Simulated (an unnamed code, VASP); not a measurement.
# Te2W in two plane-wave programs, part 3 of 3

Wanted: the spread between two codes on one cell, functional and k mesh. The cell is taken from a series of runs on this material, whose earlier steps may have relaxed, scaled, displaced or heated it; both programs get it as it stands.

VASP 6.6.1 and the unnamed code.

So far: Set-up; the unnamed code: zone-centre phonons, PBEsol, pair 1; VASP: zone-centre phonons, PBEsol, pair 1; Side by side.

### 5. The unnamed code: zone-centre phonons, PBEsol, pair 2

Level of this step: the unnamed code beside VASP: Kohn-Sham DFT, plane waves, PBEsol (unnamed code).

Second derivatives magnify differences that forces hide, and they need a tight electronic threshold.

The cell is taken from a series of runs on this material, whose earlier steps may have relaxed, scaled, displaced or heated it; both programs get it as it stands.

Input file input.yaml:

```yaml
crystal:
  lattice:
    - [3.4952615932, 0.0, 0.0]
    - [-1.7476307966, 3.0269853326, 0.0]
    - [0.0, 0.0, 31.0]
  atoms:
    - { symbol: W, position: [0.3333333333, 0.6666666667, 0.3225806452] }
    - { symbol: Te, position: [0.6666666667, 0.3333333333, 0.3809943546] }
    - { symbol: Te, position: [0.6666666667, 0.3333333333, 0.2641669358] }
  periodic: [true, true, false]
kpoints:
  mp_grid: { grid: [9, 9, 1] }
hamiltonian:
  xc: pbesol
  pseudopotentials: { kind: paw, paw: { folder: soft_1 }, xc_functional: pbe }
scf:
  occupations: { method: fixed }
output:
  eigenvalues: true
phonons:
  method: dfpt
```

The run is started by

```bash
> dft run input.yaml --threads 4 --pin off --max-ram 16384MiB --backend cpu --events-out ev --progress --plain --runs-dir out
```

Numbers of over 12 decimals in the logs are rounded to 6 here.

What it wrote:

```text
[...]
Crystal: 3 atoms, lattice volume = 327.983 Å³
Basis set: ecut = 420 eV, 6373 PW (Γ), exchange–correlation on 48×48×432 points (8 copies of the dense FFT grid, shifted against one another)
Bands: 28, of which v1, the nominal top of the filled ones, is band 23 counted from 1 (22 counted from 0)
Symmetry: 12 space group operations
[...]
k-point 24: bands = [... 19 lower, -7.8395, -7.3161, -6.1752, -5.2101, -3.3038, -2.6536, -2.4127, -0.7678, ... 1 higher]
  ° read free of the cell's end (the report's vacuum.weakly_bound_levels)
[...]
ASR residual: 1.686e-4 → 0.000e0 eV/Å²; symmetrization residual: 3.607e-5 eV/Å²
[...]
ASR residual per site (eV/Å²): 1.69e-4 3.07e-5 9.59e-6
  Γ frequencies (cm⁻¹): 0.00 0.00 0.00 122.05 122.05 178.86 198.26 198.26 247.33
[...]
[key lines of the parts left out:]
SCF converged after 12 iterations
Free energy (F): -24060.970579 eV
Fermi energy:    -4.746129 eV
```

Wall time 44 s (4 threads of Arm Neoverse V2, shared host); peak memory 1.2 GiB.

### 6. VASP: zone-centre phonons, PBEsol, pair 2

The same cell, functional and mesh now go to VASP, with its own data sets.

Input file INCAR:

```
SYSTEM = Te2W
PREC = Accurate
ENCUT = 600
EDIFF = 1E-08
NELM = 120
ISMEAR = 0
SIGMA = 0.01
LREAL = .FALSE.
ALGO = Normal
GGA = PS
NBANDS = 15
LASPH = .TRUE.
LORBIT = 11
LWAVE = .FALSE.
LCHARG = .FALSE.
ISIF = 2
IBRION = 8
GGA_COMPAT = .FALSE.
EFERMI = MIDGAP
NELMDL = -8
KPAR = 2
```

Input file POSCAR:

```
Te2W
1.0
    3.4952615932      0.0000000000      0.0000000000
   -1.7476307966      3.0269853326      0.0000000000
    0.0000000000      0.0000000000     31.0000000000
W Te
1 2
Direct
    0.3333333333      0.6666666667      0.3225806452
    0.6666666666      0.3333333334      0.3809943546
    0.6666666666      0.3333333334      0.2641669358
```

Input file KPOINTS:

```
Automatic mesh
0
Gamma
9 9 1
0 0 0
```

The projector-augmented-wave data sets are W and Te (PBE family, release 64).

The run is started by

```bash
> mpirun -np 2 vasp_std
```

What it wrote:

```text
[banner, memory and clock lines left out]
running    2 mpi-ranks, on    1 nodes
[...]
[... a notice as in an earlier step ...]

 LDA part: xc-table for (Slater+PW92), standard interpolation
 POSCAR, INCAR and KPOINTS ok, starting setup
[...]
entering main loop
       N       E                     dE             d eps       ncg     rms          rms(c)
DAV:   1     0.124057650529E+03    0.12406E+03   -0.55771E+03   360   0.912E+02
DAV:   2    -0.695627934501E+01   -0.13101E+03   -0.12326E+03   591   0.145E+02
DAV:   3    -0.214154449754E+02   -0.14459E+02   -0.14273E+02   493   0.587E+01
DAV:   4    -0.218611591166E+02   -0.44571E+00   -0.44273E+00   483   0.134E+01
[...]
DAV:  28    -0.210946807385E+02   -0.12480E-06   -0.80335E-10   313   0.223E-04    0.168E-04
DAV:  29    -0.210946807853E+02   -0.46851E-07    0.51232E-10   299   0.135E-04    0.203E-04
DAV:  30    -0.210946807868E+02   -0.14757E-08    0.96848E-10   348   0.472E-05
   1 F= -.21094681E+02 E0= -.21094681E+02  d E =0.000000E+00
[...]
RMM:  10    -0.371287200085E-01    0.30913E-07    0.60486E-09  2239   0.208E-05    0.847E-06
RMM:  11    -0.371286681532E-01    0.51855E-07   -0.28081E-09  2121   0.138E-05    0.196E-06
RMM:  12    -0.371286698689E-01   -0.17157E-08   -0.10024E-08  2250   0.393E-06    0.988E-07
 first order change of Fermi-energy   0.70841E-04
 force on displaced ion       2 direction 1 :  -7.322   0.000   0.001
 Linear response progress:
  Degree of freedom:   4/  4
       N       E                     dE             d eps       ncg     rms          rms(c)
RMM:   1    -0.879426586120E-01   -0.87943E-01    0.56680E-02   820   0.116E+00
RMM:   2    -0.869268784451E-01    0.10158E-02   -0.27291E-03   584   0.328E-01    0.210E-01
RMM:   3    -0.867420080491E-01    0.18487E-03   -0.61783E-04   599   0.140E-01    0.185E-01
RMM:   4    -0.867061219959E-01    0.35886E-04   -0.18961E-04   595   0.614E-02    0.935E-02
[...]
RMM:  16    -0.867244781422E-01   -0.39559E-07    0.81889E-08   662   0.416E-05    0.214E-05
RMM:  17    -0.867245272619E-01   -0.49120E-07   -0.38480E-08   688   0.422E-05    0.805E-06
RMM:  18    -0.867245360839E-01   -0.88221E-08    0.79189E-08   653   0.186E-05    0.928E-06
 first order change of Fermi-energy   0.13353E+01
 force on displaced ion       2 direction 3 :  -0.000  -0.000 -13.595
 Linear response finished
```

From OUTCAR (step 6):

```text
  Total       -0.1504463     -0.1504463     -0.1627940     -0.0000000      0.0000000      0.0000000
  in kB       -0.7349205     -0.7349205     -0.7952382     -0.0000000      0.0000000      0.0000000
  external PRESSURE =      -0.7550264 kB  Pullay stress =       0.0000000 kB

 POSITION                                       TOTAL-FORCE (eV/Angst)
 -----------------------------------------------------------------------------------
     -0.00000      2.01799     10.00000         0.000000      0.000000      0.000000
      1.74763      1.00900     11.81082        -0.000000      0.000000     -0.043256
      1.74763      1.00900      8.18918         0.000000     -0.000000      0.043256
 -----------------------------------------------------------------------------------
    total drift:                                0.000000     -0.000000      0.000003

[... 2 further parts left out ...]
```

### 7. Side by side

What differs besides the data sets and the points named for the pairs above, as far as they apply: the data sets hold 46 valence electrons in the unnamed code (on its PAW soft_1 files) and 18 in VASP. Total energies have different zeros and are not compared.

Both answers:

| quantity | unnamed code | VASP | difference |
| --- | --- | --- | --- |
| optical mode 1 to 2 (cm⁻¹) | 122.0 | 121.8 | +0.20 % |
| optical mode 3 (cm⁻¹) | 178.9 | 180.1 | -0.67 % |
| optical mode 4 to 5 (cm⁻¹) | 198.3 | 197.7 | +0.26 % |
| optical mode 6 (cm⁻¹) | 247.3 | 246.9 | +0.19 % |

Modes are paired by rising frequency, not by their patterns, so a pair may set unlike modes beside each other; they are those without the splitting of longitudinal modes. Where the cell holds vacuum, a pressure given here is an average over it and none of the material.

### 8. The unnamed code: zone-centre phonons, PBEsol, pair 3

Second derivatives magnify differences that forces hide, and they need a tight electronic threshold.

The cell is taken from a series of runs on this material, whose earlier steps may have relaxed, scaled, displaced or heated it; both programs get it as it stands.

input.yaml, the sections that differ from step 5:

```yaml
crystal:
  lattice:
    - [3.5302142091, 0.0, 0.0]
    - [-1.7651071046, 3.0269853326, 0.0]
    - [0.0, 0.0, 31.0]
  atoms:
    - { symbol: W, position: [0.3327792497, 0.6655584995, 0.3225806452] }
    - { symbol: Te, position: [0.6669437085, 0.3338874169, 0.3807640006] }
    - { symbol: Te, position: [0.6669437085, 0.3338874169, 0.2643972898] }
  periodic: [true, true, false]
# kpoints, hamiltonian, scf, output, phonons: as in step 5
```

The run is started by

```bash
> dft run input.yaml --threads 4 --pin off --max-ram 16384MiB --backend cpu --events-out ev --progress --plain --runs-dir out
```

What it wrote:

```text
[...]
Crystal: 3 atoms, lattice volume = 331.263 Å³
Basis set: ecut = 420 eV, 6433 PW (Γ), exchange–correlation on 48×48×432 points (8 copies of the dense FFT grid, shifted against one another)
Bands: 28, of which v1, the nominal top of the filled ones, is band 23 counted from 1 (22 counted from 0)
Symmetry: 4 space group operations
[...]
k-point 24: bands = [... 19 lower, -7.8240, -7.3471, -6.1820, -5.2087, -3.2950, -2.7924, -2.4061, -0.8094, ... 1 higher]
  ° read free of the cell's end (the report's vacuum.weakly_bound_levels)
[...]
ASR residual: 1.298e-4 → 0.000e0 eV/Å²; symmetrization residual: 2.176e-5 eV/Å²
[...]
ASR residual per site (eV/Å²): 1.30e-4 8.24e-5 7.40e-5
  Γ frequencies (cm⁻¹): 0.00 0.00 0.00 121.73 122.02 178.71 197.33 198.34 246.53
[...]
[key lines of the parts left out:]
SCF converged after 11 iterations
Free energy (F): -24060.967449 eV
Fermi energy:    -4.764089 eV
```

Elapsed: 62 s, on 4 threads of Arm Neoverse V2, shared host; peak memory 1.2 GiB.

### 9. VASP: zone-centre phonons, PBEsol, pair 3

The same cell, functional and mesh now go to VASP, with its own data sets.

INCAR is that of step 6.

Input file POSCAR:

```
Te2W
1.0
    3.5302142091      0.0000000000      0.0000000000
   -1.7651071046      3.0269853326      0.0000000000
    0.0000000000      0.0000000000     31.0000000000
W Te
1 2
Direct
    0.3327792497      0.6655584995      0.3225806452
    0.6669437084      0.3338874169      0.3807640006
    0.6669437084      0.3338874169      0.2643972898
```

KPOINTS is that of step 6.

The run is started by

```bash
> mpirun -np 2 vasp_std
```

What it wrote:

```text
[... set-up lines as in an earlier step ...]
 entering main loop
       N       E                     dE             d eps       ncg     rms          rms(c)
DAV:   1     0.123649143654E+03    0.12365E+03   -0.55756E+03   750   0.911E+02
DAV:   2    -0.723558550455E+01   -0.13088E+03   -0.12246E+03  1300   0.142E+02
DAV:   3    -0.214444129894E+02   -0.14209E+02   -0.14027E+02  1037   0.582E+01
DAV:   4    -0.218591728582E+02   -0.41476E+00   -0.41250E+00   984   0.130E+01
[...]
DAV:  28    -0.210907060963E+02   -0.14195E-06   -0.14703E-09   627   0.262E-04    0.211E-04
DAV:  29    -0.210907061335E+02   -0.37162E-07    0.60449E-10   669   0.156E-04    0.214E-04
DAV:  30    -0.210907061371E+02   -0.36657E-08    0.95918E-10   718   0.445E-05
   1 F= -.21090706E+02 E0= -.21090706E+02  d E =0.000000E+00
 Linear response reoptimize wavefunctions to high precision
DAV:   1    -0.210907061477E+02   -0.10598E-07    0.97705E-10   613   0.432E-05
DAV:   2    -0.210907061477E+02    0.41837E-10    0.10036E-09   725   0.145E-05
[...]
RMM:  10    -0.372291785178E-01    0.64749E-07   -0.92271E-10  1401   0.365E-05    0.156E-05
RMM:  11    -0.372291253430E-01    0.53175E-07   -0.63949E-09  1281   0.142E-05    0.376E-06
RMM:  12    -0.372291201620E-01    0.51810E-08   -0.70953E-09  1368   0.479E-06    0.156E-06
 first order change of Fermi-energy   0.29510E-02
 force on displaced ion       2 direction 2 :   0.000  -7.322  -0.107
 Linear response progress:
  Degree of freedom:   6/  6
       N       E                     dE             d eps       ncg     rms          rms(c)
RMM:   1    -0.874332443337E-01   -0.87433E-01    0.55983E-02  1737   0.116E+00
RMM:   2    -0.863850301006E-01    0.10482E-02   -0.27463E-03  1215   0.329E-01    0.207E-01
RMM:   3    -0.861993018915E-01    0.18573E-03   -0.61438E-04  1252   0.140E-01    0.183E-01
RMM:   4    -0.861616635110E-01    0.37638E-04   -0.18238E-04  1242   0.604E-02    0.937E-02
[...]
RMM:  17    -0.861803181549E-01   -0.41714E-07   -0.77948E-08  1437   0.396E-05    0.574E-06
RMM:  18    -0.861803350921E-01   -0.16937E-07   -0.10367E-07  1423   0.210E-05    0.917E-06
RMM:  19    -0.861803354885E-01   -0.39635E-09   -0.41264E-08  1286   0.756E-06    0.337E-06
 first order change of Fermi-energy   0.13559E+01
 force on displaced ion       2 direction 3 :   0.000  -0.105 -13.548
 Linear response finished
```

Hardware: 2 MPI ranks of Intel Xeon Platinum 8488C (Sapphire Rapids), shared host.

OUTCAR, selected parts (step 9):

```text
  Total       -0.7738825     -0.2557242     -0.1624169      0.0000000      0.0000000      0.0000000
  in kB       -3.7429371     -1.2368280     -0.7855407      0.0000000      0.0000000      0.0000000
  external PRESSURE =      -1.9217686 kB  Pullay stress =       0.0000000 kB

 POSITION                                       TOTAL-FORCE (eV/Angst)
 -----------------------------------------------------------------------------------
     -0.00000      2.01464     10.00000        -0.000000      0.000960     -0.000000
      1.76511      1.01067     11.80368         0.000000     -0.000480     -0.043486
      1.76511      1.01067      8.19632         0.000000     -0.000480      0.043486
 -----------------------------------------------------------------------------------
    total drift:                                0.000000      0.000094      0.000003

[... 1 part as in an earlier step ...]

[... 1 further part left out ...]
```

### 10. Differences

What differs besides the data sets and the points named for the pairs above, as far as they apply: the data sets hold 46 valence electrons in the unnamed code (on its PAW soft_1 files) and 18 in VASP. Total energies have different zeros and are not compared.

Compared:

| quantity | unnamed code | VASP | difference |
| --- | --- | --- | --- |
| optical mode 1 (cm⁻¹) | 121.7 | 121.5 | +0.20 % |
| optical mode 2 (cm⁻¹) | 122.0 | 121.8 | +0.20 % |
| optical mode 3 (cm⁻¹) | 178.7 | 179.9 | -0.67 % |
| optical mode 4 (cm⁻¹) | 197.3 | 196.8 | +0.27 % |
| optical mode 5 (cm⁻¹) | 198.3 | 197.8 | +0.27 % |
| optical mode 6 (cm⁻¹) | 246.5 | 246.1 | +0.17 % |

Modes are paired by rising frequency, not by their patterns, so a pair may set unlike modes beside each other; they are those without the splitting of longitudinal modes. Where the cell holds vacuum, a pressure given here is an average over it and none of the material.

### 11. Summary of results

```json
{"r.m.s. difference of the optical zone-centre modes, each program's sorted by frequency (zone-centre phonons, PBEsol, pair 1)": "0.62 cm⁻¹", "difference in optical mode 3 (zone-centre phonons, PBEsol, pair 1)": "-0.7 %", "r.m.s. difference of the optical zone-centre modes, each program's sorted by frequency (zone-centre phonons, PBEsol, pair 2)": "0.62 cm⁻¹", "difference in optical mode 3 (zone-centre phonons, PBEsol, pair 2)": "-0.7 %", "r.m.s. difference of the optical zone-centre modes, each program's sorted by frequency (zone-centre phonons, PBEsol, pair 3)": "0.62 cm⁻¹", "difference in optical mode 3 (zone-centre phonons, PBEsol, pair 3)": "-0.7 %"}
```

The r.m.s. difference of the optical zone-centre modes, each program's sorted by frequency is 0.62 cm⁻¹ (zone-centre phonons, PBEsol, pair 1). The data sets hold unlike numbers of valence electrons (46 in the unnamed code and 18 in VASP), so part of the differences may come from the potentials. Among the rows given in per cent, the largest difference of the zone-centre phonons, PBEsol, pair 1 pair is in optical mode 3, -0.7 %. Among the rows given in per cent, the largest difference of the zone-centre phonons, PBEsol, pair 2 pair is in optical mode 3, -0.7 %. Among the rows given in per cent, the largest difference of the zone-centre phonons, PBEsol, pair 3 pair is in optical mode 3, -0.7 %. How closely two codes agree says nothing of how well the functional describes the real material.

[Lines on the potential files, build, host, timing and source positions are cut from VASP's logs without a mark.]

[Logs are printed without paths, hosts, clocks, repeated set-up lines and the standing remarks that a program may print on its own settings, such as how far it seeks lower states.]

[Hosts, paths, dates, database ids (printed as entryN), source tags and the programs' standing remarks are cut or masked in the printed files.]

[VASP runs that did not converge can be left out without a line of their own.]
